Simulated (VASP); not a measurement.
All values below come from PBE GGA with D4 dispersion, VASP's PBE PAW potentials (set 64) (plane waves; VASP 6.6.1).

The input files of a VASP run:

### INCAR
```
SYSTEM = Tb
PREC = Accurate
ENCUT = 520
EDIFF = 1E-7
NELM = 100
ALGO = Normal
LREAL = .FALSE.
LASPH = .TRUE.
ISMEAR = 0
SIGMA = 0.05
GGA = PE
IVDW = 13
LMAXMIX = 6
LWAVE = .FALSE.
LCHARG = .FALSE.
LORBIT = 11
ICHARG = 11
```

### KPOINTS
```
k-points along high-symmetry lines
10
Line-mode
Reciprocal
  0.000000   0.000000   0.000000 ! GAMMA
  0.000000   0.500000   0.000000 ! M

  0.000000   0.500000   0.000000 ! M
 -0.333333   0.666667   0.000000 ! K

 -0.333333   0.666667   0.000000 ! K
  0.000000   0.000000   0.000000 ! GAMMA

  0.000000   0.000000   0.000000 ! GAMMA
  0.000000   0.000000   0.500000 ! A

  0.000000   0.000000   0.500000 ! A
  0.000000   0.500000   0.500000 ! L

  0.000000   0.500000   0.500000 ! L
 -0.333333   0.666667   0.500000 ! H

 -0.333333   0.666667   0.500000 ! H
  0.000000   0.000000   0.500000 ! A

  0.000000   0.500000   0.500000 ! L
  0.000000   0.500000   0.000000 ! M

 -0.333333   0.666667   0.500000 ! H
 -0.333333   0.666667   0.000000 ! K
```

### POSCAR
```
Tb
1
    1.8012486755    -3.1198537685    -0.0000000000
    1.8012486755     3.1198537685     0.0000000000
    0.0000000000     0.0000000000     5.6133034330
Tb
2
Direct
  0.3333330000   0.6666670000   0.2500000000
  0.6666670000   0.3333330000   0.7500000000
```

POTCAR, in this order: Tb_3 (PBE.64 set). Program: vasp_std. Read from the step before: CHGCAR.

The resulting files:

**OSZICAR**
```
       N       E                     dE             d eps       ncg     rms          rms(c)
DAV:   1     0.421755600466E+02    0.42176E+02   -0.89552E+03  2340   0.123E+03
DAV:   2    -0.706445388177E+01   -0.49240E+02   -0.47956E+02  2450   0.255E+02
DAV:   3    -0.937164058801E+01   -0.23072E+01   -0.21372E+01  3179   0.319E+01
DAV:   4    -0.942844934108E+01   -0.56809E-01   -0.56246E-01  2742   0.469E+00
DAV:   5    -0.943004795908E+01   -0.15986E-02   -0.15941E-02  3264   0.634E-01
DAV:   6    -0.943007935904E+01   -0.31400E-04   -0.31397E-04  3008   0.718E-02
DAV:   7    -0.943008016519E+01   -0.80615E-06   -0.80609E-06  3275   0.105E-02
DAV:   8    -0.943008020004E+01   -0.34851E-07   -0.34721E-07  2418   0.180E-03
   1 F= -.98805484E+01 E0= -.98782294E+01  d E =-.463797E-02
```

OUTCAR:
```
 val. band max:        3.3860378483   @ k =  -0.1111   0.5556   0.0000

 cond. band min:       3.4108590956   @ k =   0.0000   0.5000   0.4444



 k-point     1 :       0.0000    0.0000    0.0000
  band No.  band energies     occupation
      1     -19.6401      2.00000
      2     -18.9839      2.00000
      3     -18.9839      2.00000
      4     -18.8563      2.00000
      5     -18.8563      2.00000
      6     -18.8033      2.00000
      7      -1.6363      2.00000
      8       1.1702      2.00000
      9       4.8362      0.00000
     10       5.0680      0.00000
     11       5.0680      0.00000
     12       5.4908      0.00000
     13       5.7997      0.00000

 k-point     2 :       0.0000    0.0556    0.0000
  band No.  band energies     occupation
      1     -19.6325      2.00000
      2     -18.9994      2.00000
      3     -18.9892      2.00000
      4     -18.8729      2.00000
      5     -18.8582      2.00000
      6     -18.8070      2.00000
      7      -1.5604      2.00000
      8       1.2431      2.00000
      9       4.7246      0.00000
     10       4.8526      0.00000
     11       5.1398      0.00000
     12       5.6517      0.00000
     13       5.7225      0.00000

 k-point     3 :       0.0000    0.1111    0.0000
  band No.  band energies     occupation
      1     -19.6103      2.00000
      2     -19.0440      2.00000
      3     -19.0045      2.00000
      4     -18.9200      2.00000
      5     -18.8637      2.00000
      6     -18.8181      2.00000
      7      -1.3379      2.00000
      8       1.4514      2.00000
      9       4.4200      0.00000
     10       4.4714      0.00000
     11       5.3537      0.00000
     12       5.4751      0.00000
     13       5.9309      0.00000

 k-point     4 :       0.0000    0.1667    0.0000
  band No.  band energies     occupation
      1     -19.5747      2.00000
      2     -19.1124      2.00000
      3     -19.0271      2.00000
      4     -18.9902      2.00000
...
```

The 4f electrons are frozen in the core of the lanthanide potential, so 4f levels and their magnetism are missing. Tb is a metal: the band edges printed in OUTCAR are only the levels nearest the Fermi level on the sampled path, not the edges of a gap. The density is held fixed in this step, so its total energy and stress have no physical meaning.

The compound is Tb in the hcp structure. It was relaxed first.
